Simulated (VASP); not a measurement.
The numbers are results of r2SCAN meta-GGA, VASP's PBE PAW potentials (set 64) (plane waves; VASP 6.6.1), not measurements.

Input for VASP

KPOINTS:
```
Regular mesh
0
Gamma
  6 6 6
```

**INCAR**
```
! general
SYSTEM   =  GeMo3
PREC     =  Accurate
ENCUT    =  400
LREAL    =  .FALSE.
LASPH    =  .TRUE.

! electronic loop
EDIFF    =  1E-6
NELM     =  100
ALGO     =  Normal
LMAXMIX  =  4
LMIXTAU  =  .TRUE.

! smearing
ISMEAR   =  1
SIGMA    =  0.1

! functional
METAGGA  =  R2SCAN

! ions
IBRION   =  2
NSW      =  60
ISIF     =  3
EDIFFG   =  -0.02

! output
LWAVE    =  .FALSE.
LCHARG   =  .FALSE.
```

POSCAR:
```
GeMo3
1
    4.9034990616     0.0000000000    -0.0000000000
   -0.0000000000     4.9034990616    -0.0000000000
   -0.0000000000     0.0000000000     4.9034990616
Ge Mo
2 6
Direct
  0.0000000000   0.0000000000   0.0000000000
  0.5000000000   0.5000000000   0.5000000000
  0.2500000000   0.0000000000   0.5000000000
  0.7500000000   0.0000000000   0.5000000000
  0.5000000000   0.7500000000   0.0000000000
  0.5000000000   0.2500000000   0.0000000000
  0.0000000000   0.5000000000   0.7500000000
  0.0000000000   0.5000000000   0.2500000000
```

POTCAR, in this order: Ge_d Mo_sv (PBE.64 set). Program: vasp_std.

Output

**OUTCAR**
```
 ion  position               nearest neighbor table
   1  0.000  0.000  0.000-   3 2.74   4 2.74   5 2.74   6 2.74   7 2.74   8 2.74   3 2.74   4 2.74
                             7 2.74   8 2.74   5 2.74   6 2.74
   2  0.500  0.500  0.500-   3 2.74   4 2.74   5 2.74   6 2.74   7 2.74   8 2.74   5 2.74   6 2.74
                             3 2.74   4 2.74   7 2.74   8 2.74
   3  0.250  0.000  0.500-   4 2.45   4 2.45   1 2.74   1 2.74   2 2.74   2 2.74   8 3.00   5 3.00
                             5 3.00   6 3.00   6 3.00   7 3.00   8 3.00   7 3.00
   4  0.750  0.000  0.500-   3 2.45   3 2.45   1 2.74   1 2.74   2 2.74   2 2.74   8 3.00   5 3.00
                             5 3.00   6 3.00   6 3.00   7 3.00   8 3.00   7 3.00
   5  0.500  0.750  0.000-   6 2.45   6 2.45   1 2.74   2 2.74   2 2.74   1 2.74   8 3.00   4 3.00
                             3 3.00   4 3.00   3 3.00   7 3.00   7 3.00   8 3.00
   6  0.500  0.250  0.000-   5 2.45   5 2.45   1 2.74   2 2.74   2 2.74   1 2.74   8 3.00   4 3.00
                             3 3.00   4 3.00   3 3.00   7 3.00   7 3.00   8 3.00
   7  0.000  0.500  0.750-   8 2.45   8 2.45   1 2.74   2 2.74   1 2.74   2 2.74   3 3.00   4 3.00
                             5 3.00   3 3.00   4 3.00   6 3.00   5 3.00   6 3.00
   8  0.000  0.500  0.250-   7 2.45   7 2.45   1 2.74   2 2.74   1 2.74   2 2.74   3 3.00   4 3.00
                             5 3.00   3 3.00   4 3.00   6 3.00   5 3.00   6 3.00
  LATTYP: Found a simple cubic cell.
 ALAT       =     4.9034990616
 Subroutine PRICEL returns:
 Original cell was already a primitive cell.
 Subroutine GETGRP returns: Found 48 space group operations
The static configuration has the point symmetry T_h .
 The point group associated with its full space group is O_h .
The dynamic configuration has the point symmetry T_h .
...
```

OSZICAR:
```
       N       E                     dE             d eps       ncg     rms          rms(c)
DAV:   1     0.133288410628E+04    0.13329E+04   -0.54393E+04  4045   0.305E+03
DAV:   2    -0.323726629174E+02   -0.13653E+04   -0.13158E+04  2803   0.838E+02
DAV:   3    -0.211281396317E+03   -0.17891E+03   -0.16803E+03  2987   0.207E+02
DAV:   4    -0.224748160962E+03   -0.13467E+02   -0.13000E+02  3394   0.556E+01
DAV:   5    -0.225219449834E+03   -0.47129E+00   -0.46794E+00  3357   0.104E+01    0.495E+01
DAV:   6    -0.190928307123E+03    0.34291E+02   -0.22496E+01  2781   0.275E+01    0.775E+00
DAV:   7    -0.180514270649E+03    0.10414E+02   -0.49621E+00  3240   0.812E+00    0.295E+00
DAV:   8    -0.188488809991E+03   -0.79745E+01   -0.39631E+00  2940   0.812E+00    0.366E+00
DAV:   9    -0.185347318478E+03    0.31415E+01   -0.72990E-01  2850   0.449E+00    0.198E+00
DAV:  10    -0.185187819023E+03    0.15950E+00   -0.41769E-02  3289   0.126E+00    0.145E+00
DAV:  11    -0.185371373745E+03   -0.18355E+00   -0.11817E-01  2861   0.183E+00    0.312E-01
DAV:  12    -0.185357802665E+03    0.13571E-01   -0.60591E-03  3177   0.445E-01    0.125E-01
DAV:  13    -0.185373976065E+03   -0.16173E-01   -0.43731E-03  3152   0.369E-01    0.823E-02
DAV:  14    -0.185378815218E+03   -0.48392E-02   -0.32909E-03  2857   0.307E-01    0.501E-02
DAV:  15    -0.185378821316E+03   -0.60978E-05   -0.92857E-05  3904   0.541E-02    0.515E-02
DAV:  16    -0.185378646690E+03    0.17463E-03   -0.33965E-05  2770   0.283E-02    0.493E-02
DAV:  17    -0.185378747430E+03   -0.10074E-03   -0.90272E-05  3376   0.548E-02    0.375E-02
DAV:  18    -0.185378909941E+03   -0.16251E-03   -0.59053E-04  3773   0.136E-01    0.872E-02
DAV:  19    -0.185379040515E+03   -0.13057E-03   -0.63466E-05  3421   0.353E-02    0.963E-02
DAV:  20    -0.185379023388E+03    0.17127E-04   -0.64037E-05  3672   0.529E-02    0.568E-02
DAV:  21    -0.185379005596E+03    0.17792E-04   -0.19027E-05  2989   0.223E-02    0.402E-02
DAV:  22    -0.185378991884E+03    0.13712E-04   -0.11636E-05  2968   0.216E-02    0.263E-02
DAV:  23    -0.185378986055E+03    0.58298E-05   -0.51330E-06  2629   0.138E-02    0.181E-02
DAV:  24    -0.185378982235E+03    0.38192E-05   -0.78938E-06  2880   0.158E-02    0.101E-02
DAV:  25    -0.185378981180E+03    0.10555E-05   -0.24356E-06  2082   0.988E-03    0.402E-03
DAV:  26    -0.185378981165E+03    0.15203E-07   -0.90417E-07  1815   0.473E-03
   1 F= -.18537898E+03 E0= -.18537774E+03  d E =-.185379E+03
       N       E                     dE             d eps       ncg     rms          rms(c)
DAV:   1    -0.191530741828E+03   -0.61518E+01   -0.16913E+02  3257   0.965E+01    0.203E+01
DAV:   2    -0.185697151876E+03    0.58336E+01   -0.16879E+01  2710   0.221E+01    0.625E+00
DAV:   3    -0.185219989390E+03    0.47716E+00   -0.29133E+00  3398   0.995E+00    0.266E+00
DAV:   4    -0.185050752750E+03    0.16924E+00   -0.46668E-01  3203   0.378E+00    0.993E-01
DAV:   5    -0.185148829490E+03   -0.98077E-01   -0.19372E-01  2735   0.244E+00    0.382E-01
DAV:   6    -0.185117095145E+03    0.31734E-01   -0.10167E-01  2707   0.189E+00    0.217E-01
DAV:   7    -0.185188198931E+03   -0.71104E-01   -0.45236E-02  2758   0.125E+00    0.689E-02
DAV:   8    -0.185190298477E+03   -0.20995E-02   -0.12054E-03  3216   0.241E-01    0.339E-02
DAV:   9    -0.185190858944E+03   -0.56047E-03   -0.30122E-04  2925   0.100E-01    0.179E-02
DAV:  10    -0.185190987145E+03   -0.12820E-03   -0.99254E-05  2826   0.583E-02    0.132E-02
DAV:  11    -0.185191012304E+03   -0.25159E-04   -0.20205E-05  2886   0.239E-02    0.197E-03
DAV:  12    -0.185191021802E+03   -0.94985E-05   -0.37177E-06  2392   0.115E-02    0.829E-04
DAV:  13    -0.185191022143E+03   -0.34069E-06   -0.26037E-07  1541   0.371E-03
   2 F= -.18519102E+03 E0= -.18518955E+03  d E =0.187959E+00
       N       E                     dE             d eps       ncg     rms          rms(c)
DAV:   1    -0.188585285955E+03   -0.33943E+01   -0.81858E+01  3187   0.625E+01    0.194E+01
DAV:   2    -0.185728345907E+03    0.28569E+01   -0.74351E+00  3019   0.161E+01    0.399E+00
DAV:   3    -0.185443894636E+03    0.28445E+00   -0.12514E+00  3330   0.646E+00    0.326E+00
DAV:   4    -0.185289946759E+03    0.15395E+00   -0.33388E-01  3574   0.350E+00    0.712E-01
DAV:   5    -0.185418021531E+03   -0.12807E+00   -0.90157E-02  2861   0.175E+00    0.427E-01
DAV:   6    -0.185398595007E+03    0.19427E-01   -0.37154E-02  3277   0.106E+00    0.337E-01
DAV:   7    -0.185411448405E+03   -0.12853E-01   -0.20017E-02  2727   0.820E-01    0.662E-02
DAV:   8    -0.185416488586E+03   -0.50402E-02   -0.25383E-03  2840   0.320E-01    0.413E-02
DAV:   9    -0.185416516048E+03   -0.27462E-04   -0.24159E-04  3385   0.931E-02    0.919E-03
DAV:  10    -0.185416521695E+03   -0.56467E-05   -0.12853E-05  2840   0.185E-02    0.527E-03
DAV:  11    -0.185416519067E+03    0.26274E-05   -0.54248E-06  2511   0.115E-02    0.334E-03
DAV:  12    -0.185416520489E+03   -0.14221E-05   -0.13625E-06  1783   0.625E-03    0.705E-04
DAV:  13    -0.185416520531E+03   -0.41884E-07   -0.16425E-07  1531   0.248E-03
   3 F= -.18541652E+03 E0= -.18541519E+03  d E =-.375394E-01
```

File OUTCAR:
```
------------------------ aborting loop because EDIFF is reached ----------------------------------------
  FORCE on cell =-STRESS in cart. coord.  units (eV):
  Direction    XX          YY          ZZ          XY          YZ          ZX
  --------------------------------------------------------------------------------------
  Total       -0.0664954     -0.0664954     -0.0664954      0.0000000      0.0000000     -0.0000000
  in kB       -0.8857899     -0.8857899     -0.8857899      0.0000000      0.0000000     -0.0000000
  external PRESSURE =      -0.8857899 kB  Pullay stress =       0.0000000 kB
  volume of cell :      120.27
      direct lattice vectors                 reciprocal lattice vectors
     4.936174440  0.000000000  0.000000000     0.202586033 -0.000000000  0.000000000
     0.000000000  4.936174440 -0.000000000    -0.000000000  0.202586033 -0.000000000
    -0.000000000  0.000000000  4.936174440    -0.000000000  0.000000000  0.202586033
 POSITION                                       TOTAL-FORCE (eV/Angst)
 -----------------------------------------------------------------------------------
     -0.00000      0.00000      0.00000         0.000000     -0.000000     -0.000000
      2.46809      2.46809      2.46809         0.000000     -0.000000     -0.000000
      1.23404      0.00000      2.46809        -0.000000      0.000000      0.000000
      3.70213      0.00000      2.46809         0.000000     -0.000000     -0.000000
      2.46809      3.70213     -0.00000         0.000000     -0.000000      0.000000
      2.46809      1.23404     -0.00000        -0.000000     -0.000000     -0.000000
      0.00000      2.46809      3.70213         0.000000     -0.000000     -0.000000
      0.00000      2.46809      1.23404         0.000000     -0.000000      0.000000
 -----------------------------------------------------------------------------------
    total drift:                                0.000000     -0.000000      0.000000
  FREE ENERGIE OF THE ION-ELECTRON SYSTEM (eV)
  ---------------------------------------------------
  free  energy   TOTEN  =      -185.4165205311 eV

  energy  without entropy=     -185.4125271256  energy(sigma->0) =     -185.41518940

 reached required accuracy - stopping structural energy minimisation
```
(Selected blocks of OUTCAR.)

### CONTCAR
```
GeMo3
   1.00000000000000
     4.9361744404776324    0.0000000000000000    0.0000000000000000
     0.0000000000000000    4.9361744404776324   -0.0000000000000000
    -0.0000000000000000    0.0000000000000000    4.9361744404776324
  Ge              Mo
     2     6
Direct
     0.0000000000000000    0.0000000000000000    0.0000000000000000
     0.5000000000000000    0.5000000000000000    0.5000000000000000
     0.2500000000000000    0.0000000000000000    0.5000000000000000
     0.7500000000000000    0.0000000000000000    0.5000000000000000
     0.5000000000000000    0.7500000000000000    0.0000000000000000
     0.5000000000000000    0.2500000000000000    0.0000000000000000
     0.0000000000000000    0.5000000000000000    0.7500000000000000
     0.0000000000000000    0.5000000000000000    0.2500000000000000
```

OUTCAR:
```
 val. band max:       12.3121495734   @ k =   0.5000   0.1667   0.0000

 cond. band min:      12.3443748164   @ k =   0.5000   0.3333   0.1667


 Fermi energy:        12.3258406481

 k-point     1 :       0.0000    0.0000    0.0000
  band No.  band energies     occupation
      1     -50.9424      2.00000
      2     -50.8274      2.00000
      3     -50.8274      2.00000
      4     -50.4998      2.00000
      5     -50.4998      2.00000
      6     -50.4998      2.00000
      7     -25.4288      2.00000
      8     -25.4288      2.00000
      9     -25.2254      2.00000
     10     -24.4724      2.00000
     11     -24.4724      2.00000
     12     -24.4724      2.00000
     13     -23.9848      2.00000
     14     -23.9848      2.00000
     15     -23.9848      2.00000
     16     -23.9530      2.00000
     17     -23.9530      2.00000
     18     -23.9530      2.00000
     19     -23.8298      2.00000
     20     -23.8298      2.00000
     21     -23.8298      2.00000
     22     -23.0474      2.00000
     23     -23.0474      2.00000
     24     -23.0474      2.00000
     25     -13.1985      2.00000
     26     -13.1985      2.00000
     27     -13.1919      2.00000
     28     -13.1919      2.00000
     29     -13.1824      2.00000
     30     -13.1824      2.00000
     31     -13.1824      2.00000
     32     -13.1813      2.00000
     33     -13.1813      2.00000
     34     -13.1813      2.00000
     35       0.5536      2.00000
     36       2.0768      2.00000
     37       6.7342      2.00000
     38       6.7342      2.00000
     39       6.7342      2.00000
     40       7.1550      2.00000
     41       7.1550      2.00000
     42       7.1550      2.00000
     43       7.5082      2.00000
     44       7.5082      2.00000
     45       7.9151      2.00000
     46       8.9955      2.00000
     47       8.9955      2.00000
     48       8.9955      2.00000
     49       9.1878      2.00000
     50      10.1304      2.00000
     51      10.1304      2.00000
...
```

Energy and stress use the plane-wave basis of the starting cell.

The structure comes from a computed database's GeMo3 entry (Pm-3n); how it stands against other phases isn't given here. This run relaxes it. Symmetry was kept, so distortions that lower it aren't found. The start is the result of an earlier pass.
